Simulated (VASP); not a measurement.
# VBr3 (Pm-3m) in VASP: a series of runs

The runs below take VBr3 through single point, with PBEsol.

All numbers are computed with VASP 6.6.1; they aren't measurements. Logs are shortened: lines on timing, memory, paths and dates and some standing lists are left out, and cuts for length are marked.

## Step 1: The cell of the first run

Symmetry: Pm-3m, No. 221, cubic system. Conventional cell: a = 5.028 Å, b = 5.028 Å, c = 5.028 Å, α = 90.00°, β = 90.00°, γ = 90.00°. Within 3.3 Å of V (site symmetry m-3m) lie 6 Br at 2.51 Å. Br (site symmetry 4/mmm) has 2 V at 2.51 Å within 3.3 Å.

## Step 2: Single point, PBEsol, collinear spin, ferromagnetic start (31.79 Å³/atom)

File INCAR:

```
SYSTEM = VBr3
ALGO = Normal
EDIFF = 1E-6
ENCUT = 520
GGA = PS
ISIF = 2
ISMEAR = 0
ISPIN = 2
LASPH = .TRUE.
LCHARG = .FALSE.
LMAXMIX = 4
LORBIT = 11
LREAL = .FALSE.
LWAVE = .FALSE.
MAGMOM = 1.92 0 0 0
NBANDS = 29
NELM = 150
PREC = Accurate
SIGMA = 0.05
```

File KPOINTS:

```
k-points
0
G
  6 6 6
  0 0 0
```

File POSCAR:

```
VBr3
1.0
    5.0284479633      0.0000000000      0.0000000000
    0.0000000000      5.0284479633      0.0000000000
    0.0000000000      0.0000000000      5.0284479633
V Br
1 3
Direct
    0.0000000000      0.0000000000      0.0000000000
    0.5000000000      0.0000000000      0.0000000000
    0.0000000000      0.0000000000      0.5000000000
    0.0000000000      0.5000000000      0.0000000000
```

Potentials or basis: VASP PAW PBE potentials, release 64 (V_sv, Br).

Command:

```bash
> cat potpaw_PBE.64/V_sv/POTCAR potpaw_PBE.64/Br/POTCAR > POTCAR
> mpirun -np 1 vasp_std > vasp.out
```

OUTCAR:

```text
SYSTEM = VBr3
   EDIFF = 1E-6
   ENCUT = 520
   GGA = PS
   ISIF = 2
   ISMEAR = 0
   ISPIN = 2
   LASPH = .TRUE.
   LORBIT = 11
   LREAL = .FALSE.
   NELM = 150
   PREC = Accurate

 ion  position               nearest neighbor table
   1  0.000  0.000  0.000-   2 2.51   3 2.51   4 2.51   3 2.51   4 2.51   2 2.51
   2  0.500  0.000  0.000-   1 2.51   1 2.51
   3  0.000  0.000  0.500-   1 2.51   1 2.51
   4  0.000  0.500  0.000-   1 2.51   1 2.51

  LATTYP: Found a simple cubic cell.
 ALAT       =     5.0284479633

  Lattice vectors:

 A1 = (   5.0284479633,   0.0000000000,   0.0000000000)
 A2 = (   0.0000000000,   5.0284479633,   0.0000000000)
 A3 = (   0.0000000000,   0.0000000000,   5.0284479633)

Analysis of symmetry for initial positions (statically):
=====================================================================
 Subroutine PRICEL returns:
 Original cell was already a primitive cell.

 Routine SETGRP: Setting up the symmetry group for a
 simple cubic supercell.

 Subroutine GETGRP returns: Found 48 space group operations
 (whereof 48 operations were pure point group operations)
 out of a pool of 48 trial point group operations.

The static configuration has the point symmetry O_h .

Analysis of symmetry for dynamics (positions and initial velocities):
=====================================================================
 Subroutine PRICEL returns:
 Original cell was already a primitive cell.

 Routine SETGRP: Setting up the symmetry group for a
 simple cubic supercell.

 Subroutine GETGRP returns: Found 48 space group operations
 (whereof 48 operations were pure point group operations)
 out of a pool of 48 trial point group operations.

The dynamic configuration has the point symmetry O_h .

Analysis of structural, dynamic, and magnetic symmetry:
=====================================================================
 Subroutine PRICEL returns:
 Original cell was already a primitive cell.

 Routine SETGRP: Setting up the symmetry group for a
 simple cubic supercell.

 Subroutine GETGRP returns: Found 48 space group operations
 (whereof 48 operations were pure point group operations)
 out of a pool of 48 trial point group operations.

The overall configuration has the point symmetry O_h .

 Subroutine INISYM returns: Found 48 space group operations
 (whereof 48 operations are pure point group operations),
 and found     1 'primitive' translations

----------------------------------------------------------------------------------------

                                     Primitive cell
[... 119 lines left out ...]
   LEPSILON=     F    determine dielectric tensor
   LRPA    =     F    only Hartree local field effects (RPA)
 spin polarized calculation
 Gauss-broadening in eV      SIGMA  =   0.05
  energy-cutoff  :      520.00
  volume of cell :      127.15
 maximum number of plane-waves:      3450
 NGX is ok and might be reduce to    40
   NGX = 19   NGY = 19   NGZ = 19

 number of electron      33.9999988 magnetization       1.9996999

 Free energy of the ion-electron system (eV)
  ---------------------------------------------------
  ext. energy  EPLUGINS =         0.00000000
  ---------------------------------------------------
  free energy    TOTEN  =       -17.48065495 eV

  energy without entropy =      -17.47529065  energy(sigma->0) =      -17.47797280

 E-fermi :   0.7461     XC(G=0):  -7.9439

 val. band max:        0.7453912995   @ k =   0.3333   0.3333   0.1667
 cond. band min:       0.7668813257   @ k =   0.3333   0.3333   0.3333
 fundamental gap:      0.0214900261
 Fermi energy:         0.7460607909

 spin component 1

 k-point     1 :       0.0000    0.0000    0.0000
  band No.  band energies     occupation
      1     -64.6218      1.00000
      2     -38.5708      1.00000
      3     -38.5708      1.00000
      4     -38.5708      1.00000
      5     -14.5884      1.00000
      6     -13.6263      1.00000
[... 629 lines left out ...]
     28      11.0128      0.00000
     29      11.7016      0.00000
 Fermi energy:         0.7460607909

 spin component 2

 k-point     1 :       0.0000    0.0000    0.0000
  band No.  band energies     occupation
      1     -62.7361      1.00000
      2     -36.7082      1.00000
      3     -36.7082      1.00000
      4     -36.7082      1.00000
      5     -14.5705      1.00000
      6     -13.6313      1.00000
[... 629 lines left out ...]
     28      11.0592      0.00000
     29      11.8244      0.00000

------------------------ aborting loop because EDIFF is reached ----------------------------------------

  FORCE on cell =-STRESS in cart. coord.  units (eV):
  Direction    XX          YY          ZZ          XY          YZ          ZX
  --------------------------------------------------------------------------------------
  -------------------------------------------------------------------------------------
  Total       -0.6192184     -0.6192184     -0.6192184      0.0000000      0.0000000      0.0000000
  in kB       -7.8028370     -7.8028370     -7.8028370      0.0000000      0.0000000      0.0000000
  external PRESSURE =      -7.8028370 kB  Pullay stress =       0.0000000 kB

 VOLUME and BASIS-vectors are now :
 -----------------------------------------------------------------------------
  energy-cutoff  :      520.00
  volume of cell :      127.15
      direct lattice vectors                 reciprocal lattice vectors
     5.028447963  0.000000000  0.000000000     0.198868519  0.000000000  0.000000000
     0.000000000  5.028447963  0.000000000     0.000000000  0.198868519  0.000000000
     0.000000000  0.000000000  5.028447963     0.000000000  0.000000000  0.198868519

 POSITION                                       TOTAL-FORCE (eV/Angst)
 -----------------------------------------------------------------------------------
      0.00000      0.00000      0.00000         0.000000      0.000000      0.000000
      2.51422      0.00000      0.00000         0.000000      0.000000      0.000000
      0.00000      0.00000      2.51422         0.000000      0.000000      0.000000
      0.00000      2.51422      0.00000         0.000000      0.000000      0.000000
 -----------------------------------------------------------------------------------
    total drift:                               -0.000000     -0.000000     -0.000000

  FREE ENERGIE OF THE ION-ELECTRON SYSTEM (eV)
  ---------------------------------------------------
  free  energy   TOTEN  =       -17.4806549548 eV

  energy  without entropy=      -17.4752906477  energy(sigma->0) =      -17.47797280

 total charge

# of ion       s       p       d       tot
------------------------------------------
    1        2.186   6.141   2.958  11.284
    2        1.599   3.245   0.018   4.862
    3        1.599   3.245   0.018   4.862
    4        1.599   3.245   0.018   4.862
--------------------------------------------------
tot          6.982  15.874   3.013  25.870

 magnetization (x)

# of ion       s       p       d       tot
------------------------------------------
    1        0.013   0.010   1.847   1.871
    2       -0.001  -0.027   0.007  -0.021
    3       -0.001  -0.027   0.007  -0.021
    4       -0.001  -0.027   0.007  -0.021
--------------------------------------------------
tot          0.011  -0.070   1.868   1.809
```

stdout:

```text
POSCAR found type information on POSCAR V Br
 POSCAR found :  2 types and       4 ions
 scaLAPACK will be used
 -----------------------------------------------------------------------------
|                                                                             |
|                                                                             |
|     You enforced a specific xc type in the INCAR file but a different       |
|     I HOPE YOU KNOW WHAT YOU ARE DOING!                                     |
|                                                                             |
 -----------------------------------------------------------------------------

 LDA part: xc-table for (Slater+PW92), standard interpolation
 POSCAR, INCAR and KPOINTS ok, starting setup
 FFT: planning ... GRIDC
 FFT: planning ... GRID_SOFT
 FFT: planning ... GRID
 WAVECAR not read
 entering main loop
```

It took 81 s on 1 thread of AMD EPYC 9R45 (Zen 5), shared host; peak memory 0.31 GiB.

What came out:

- Free energy: -17.4807 eV
- Pressure: -0.8 GPa
- Band gap on the k mesh: zero (filled and empty bands overlap)
- Net moment: 2.00 μB per cell
- Site moments: V +1.87; Br -0.02 μB
- Valence electrons inside the program's atomic spheres: V 11.28; Br 4.86

Levels at points of the mesh, in eV from the Fermi level:
Spin up:
| k point | band 15 | band 16 | band 17 | band 18 | band 19 | band 20 |
| --- | --- | --- | --- | --- | --- | --- |
| (0.00, 0.00, 0.00) | -1.32 | -1.32 | -1.13 | -1.13 | -1.13 | -0.16 |
| (0.50, 0.00, 0.00) | -1.45 | -1.45 | -1.12 | -0.16 | 0.11 | 0.11 |
| (0.50, 0.50, 0.00) | -2.31 | -0.66 | 0.12 | 0.12 | 0.17 | 0.22 |
| (0.50, 0.50, 0.50) | -0.65 | -0.65 | 0.18 | 0.18 | 0.18 | 3.17 |
Spin down:
| k point | band 14 | band 15 | band 16 | band 17 | band 18 | band 19 |
| --- | --- | --- | --- | --- | --- | --- |
| (0.00, 0.00, 0.00) | -1.33 | -1.33 | -1.33 | 0.68 | 0.68 | 0.68 |
| (0.50, 0.00, 0.00) | -1.91 | -1.45 | -1.45 | 0.70 | 1.01 | 1.76 |
| (0.50, 0.50, 0.00) | -2.29 | -2.29 | -0.66 | 1.34 | 1.76 | 1.76 |
| (0.50, 0.50, 0.50) | -0.65 | -0.65 | -0.65 | 2.02 | 2.02 | 2.02 |

Caveat: the PAW data sets were made with another functional, which shifts forces and pressure a little; semilocal functionals often make such compounds metallic where correlation or magnetic order opens a gap, which also shifts bond lengths.

## Step 3: Single point, PBEsol, collinear spin, ferromagnetic start (32.41 Å³/atom)

This run uses another cell than the first one, of 32.41 Å³/atom.

File INCAR:

```
PREC = Accurate
ENCUT = 520
EDIFF = 1E-7
ISMEAR = 0
SIGMA = 0.05
LREAL = False
LASPH = True
NELM = 150
ALGO = Normal
ISIF = 2
LWAVE = False
LCHARG = False
ISPIN = 2
MAGMOM = 1.95 0 0 0
LORBIT = 11
LMAXMIX = 4
GGA = PS
NBANDS = 29
```

File KPOINTS:

```
Automatic mesh
0
Gamma
  6 6 6
```

File POSCAR:

```
VBr3
1.0
    5.0611011377      0.0000000000      0.0000000000
    0.0000000000      5.0611011377      0.0000000000
    0.0000000000      0.0000000000      5.0611011377
V Br
1 3
Direct
    0.0000000000      0.0000000000      0.0000000000
    0.5000000000      0.0000000000      0.0000000000
    0.0000000000      0.0000000000      0.5000000000
    0.0000000000      0.5000000000      0.0000000000
```

Potentials or basis: VASP PAW PBE potentials, release 64 (V_sv, Br).

Command:

```bash
> cat potpaw_PBE.64/V_sv/POTCAR potpaw_PBE.64/Br/POTCAR > POTCAR
> mpirun -np 1 vasp_std > vasp.out
```

Run time: 92 s. Hardware: 1 thread of AMD EPYC 9R45 (Zen 5), shared host; peak memory 0.31 GiB.

The run converged. Its results:

```
Free energy                                           : -17.4633 eV
Pressure                                              : -1.5 GPa
Band gap on the k mesh                                : zero (filled and empty bands overlap)
Net moment                                            : 2.00 μB per cell
Site moments                                          : V +1.89; Br -0.03 μB
Valence electrons inside the program's atomic spheres : V 11.26; Br 4.86
```

Levels at points of the mesh, in eV from the Fermi level:
Spin up:
```csv
k point,band 15,band 16,band 17,band 18,band 19,band 20
"(0.00, 0.00, 0.00)",-1.28,-1.28,-1.09,-1.09,-1.09,-0.16
"(0.50, 0.00, 0.00)",-1.41,-1.41,-1.08,-0.16,0.11,0.11
"(0.50, 0.50, 0.00)",-2.22,-0.63,0.11,0.11,0.16,0.20
"(0.50, 0.50, 0.50)",-0.62,-0.62,0.18,0.18,0.18,3.08
```
Spin down:
```tsv
k point	band 13	band 14	band 15	band 16	band 17	band 18	band 19	band 20
(0.00, 0.00, 0.00)	-1.62	-1.29	-1.29	-1.29	0.74	0.74	0.74	1.02
(0.50, 0.00, 0.00)	-2.49	-1.84	-1.41	-1.41	0.75	1.02	1.77	1.77
(0.50, 0.50, 0.00)	-2.46	-2.21	-2.21	-0.64	1.34	1.78	1.78	2.02
(0.50, 0.50, 0.50)	-3.72	-0.63	-0.63	-0.63	2.03	2.03	2.03	3.99
```

Caveat: the PAW data sets were made with another functional, which shifts forces and pressure a little; semilocal functionals often make such compounds metallic where correlation or magnetic order opens a gap, which also shifts bond lengths.

The gap in the log of VASP goes by the Fermi energy; the results here count the filled bands.